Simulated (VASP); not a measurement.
These are r2SCAN meta-GGA, VASP's PBE PAW potentials (set 64) (plane waves; VASP) values and carry that method's errors.

VASP ran on this input.

### INCAR
```
LWAVE = .FALSE.
NSW = 60   # most ionic steps
NELM = 100
EDIFFG = -0.02
LCHARG = .FALSE.
EDIFF = 1E-6   # SCF stop (eV)
LMIXTAU = .TRUE.
LASPH = .TRUE.
ALGO = Normal   # blocked Davidson
SYSTEM = SnS2
LMAXMIX = 4
LREAL = .FALSE.
PREC = Accurate
METAGGA = R2SCAN
ISIF = 3
SIGMA = 0.05
ISMEAR = 0
IBRION = 2
ENCUT = 400
```

File POSCAR:
```
SnS2
1.0
  1.8359460514  -3.1799521219   0.0000000000
  1.8359460514   3.1799521219   0.0000000000
  0.0000000000   0.0000000000   6.2185826746
Sn S
1 2
direct
  0.0000000000   0.0000000000   0.0000000000
  0.3333330000   0.6666670000   0.2350064284
  0.6666670000   0.3333330000   0.7649935716
```

KPOINTS:
```
Automatic mesh
0
Gamma
6 6 4
0 0 0
```

POTCAR, in this order: Sn_d S (PBE.64 set). Program: vasp_std.

What VASP printed:

**OSZICAR**
```
       N       E                     dE             d eps       ncg     rms          rms(c)
DAV:   1     0.152277622112E+03    0.15228E+03   -0.11320E+04   816   0.154E+03
DAV:   2    -0.282510716517E+02   -0.18053E+03   -0.17758E+03   909   0.366E+02
DAV:   3    -0.467401778260E+02   -0.18489E+02   -0.18160E+02  1036   0.119E+02
DAV:   4    -0.472609014932E+02   -0.52072E+00   -0.52023E+00  1075   0.214E+01
DAV:   5    -0.472767683489E+02   -0.15867E-01   -0.15865E-01  1226   0.346E+00    0.908E+00
DAV:   6    -0.441163505414E+02    0.31604E+01   -0.20791E+00  1053   0.236E+01    0.709E+00
DAV:   7    -0.409725263354E+02    0.31438E+01   -0.88264E-01   924   0.681E+00    0.196E+00
DAV:   8    -0.422291717814E+02   -0.12566E+01   -0.10566E+00   862   0.802E+00    0.147E+00
DAV:   9    -0.419235185980E+02    0.30565E+00   -0.16276E-01   861   0.343E+00    0.717E-01
DAV:  10    -0.421186617638E+02   -0.19514E+00   -0.51687E-02   846   0.210E+00    0.463E-01
DAV:  11    -0.422239379359E+02   -0.10528E+00   -0.69823E-02   855   0.227E+00    0.685E-02
DAV:  12    -0.422250807220E+02   -0.11428E-02   -0.73208E-03  1052   0.832E-01    0.164E-01
DAV:  13    -0.422270655559E+02   -0.19848E-02   -0.15585E-03   933   0.418E-01    0.640E-02
DAV:  14    -0.422268357383E+02    0.22982E-03   -0.63183E-04   866   0.248E-01    0.324E-02
DAV:  15    -0.422269455900E+02   -0.10985E-03   -0.75189E-04   845   0.298E-01    0.512E-02
DAV:  16    -0.422273037149E+02   -0.35812E-03   -0.12058E-04   904   0.102E-01    0.261E-02
DAV:  17    -0.422272405692E+02    0.63146E-04   -0.10848E-05  1075   0.354E-02    0.102E-02
DAV:  18    -0.422272552209E+02   -0.14652E-04   -0.11971E-05   934   0.316E-02    0.466E-03
DAV:  19    -0.422272465362E+02    0.86847E-05   -0.26124E-06   882   0.155E-02    0.369E-03
DAV:  20    -0.422272549176E+02   -0.83814E-05   -0.66307E-07   661   0.818E-03    0.136E-03
DAV:  21    -0.422272527666E+02    0.21510E-05   -0.12067E-07   458   0.341E-03    0.516E-04
DAV:  22    -0.422272519123E+02    0.85431E-06   -0.15880E-08   427   0.115E-03
   1 F= -.42227252E+02 E0= -.42227252E+02  d E =-.422273E+02
```

**OUTCAR**
```
------------------------ aborting loop because EDIFF is reached ----------------------------------------
  FORCE on cell =-STRESS in cart. coord.  units (eV):
  Direction    XX          YY          ZZ          XY          YZ          ZX
  --------------------------------------------------------------------------------------
  Total        0.0561373      0.0561373      0.0240694      0.0000000      0.0000000      0.0000000
  in kB        1.2386823      1.2386826      0.5310981      0.0000000      0.0000000      0.0000000
  external PRESSURE =       1.0028210 kB  Pullay stress =       0.0000000 kB
  volume of cell :       72.61
      direct lattice vectors                 reciprocal lattice vectors
     1.835946051 -3.179952122  0.000000000     0.272339157 -0.157235072  0.000000000
     1.835946051  3.179952122  0.000000000     0.272339157  0.157235072  0.000000000
     0.000000000  0.000000000  6.218582675     0.000000000  0.000000000  0.160808347
 POSITION                                       TOTAL-FORCE (eV/Angst)
 -----------------------------------------------------------------------------------
      0.00000      0.00000      0.00000        -0.000000     -0.000000      0.000000
      1.83595      1.05999      1.46141        -0.000000     -0.000000      0.002546
      1.83595     -1.05999      4.75718         0.000000      0.000000     -0.002546
 -----------------------------------------------------------------------------------
    total drift:                                0.000000     -0.000000      0.000000
  FREE ENERGIE OF THE ION-ELECTRON SYSTEM (eV)
  ---------------------------------------------------
  free  energy   TOTEN  =       -42.2272519123 eV

  energy  without entropy=      -42.2272519123  energy(sigma->0) =      -42.22725191

 reached required accuracy - stopping structural energy minimisation
```
(Selected blocks of OUTCAR.)

File OUTCAR:
```
 val. band max:        3.5085677071   @ k =   0.1667   0.0000   0.0000

 cond. band min:       5.4440232726   @ k =   0.5000   0.0000   0.5000


 Fermi energy:         3.7914870411

 k-point     1 :       0.0000    0.0000    0.0000
  band No.  band energies     occupation
      1     -17.9022      2.00000
      2     -17.9021      2.00000
      3     -17.8383      2.00000
      4     -17.8156      2.00000
      5     -17.8156      2.00000
      6     -10.5431      2.00000
      7      -8.5800      2.00000
      8      -1.7172      2.00000
      9       2.9790      2.00000
     10       2.9790      2.00000
     11       3.3248      2.00000
     12       3.3248      2.00000
     13       3.4380      2.00000
     14       6.0588      0.00000
     15       7.8320      0.00000
     16       9.4751      0.00000
     17       9.4751      0.00000

 k-point     2 :       0.1667    0.0000    0.0000
  band No.  band energies     occupation
      1     -17.9226      2.00000
      2     -17.8898      2.00000
      3     -17.8295      2.00000
      4     -17.8204      2.00000
      5     -17.8116      2.00000
      6     -10.2331      2.00000
      7      -8.3670      2.00000
      8      -1.7244      2.00000
      9       1.2020      2.00000
     10       2.2514      2.00000
     11       2.3337      2.00000
     12       3.4328      2.00000
     13       3.5086      2.00000
     14       6.8642      0.00000
     15       8.6307      0.00000
     16       9.6897      0.00000
     17      10.0406      0.00000

 k-point     3 :       0.3333    0.0000    0.0000
  band No.  band energies     occupation
      1     -17.9677      2.00000
      2     -17.8751      2.00000
      3     -17.8420      2.00000
      4     -17.7958      2.00000
      5     -17.7934      2.00000
      6      -9.3944      2.00000
      7      -7.9792      2.00000
      8      -2.4916      2.00000
      9      -0.2724      2.00000
     10       1.1469      2.00000
     11       1.4244      2.00000
...
```

Unless said otherwise, spin-orbit coupling is left out, though it shifts the bands of the heavy elements here.

The compound is SnS2 in the 1T layered structure. It was relaxed first, which changed the volume by +7 %. The start is the result of an earlier pass.
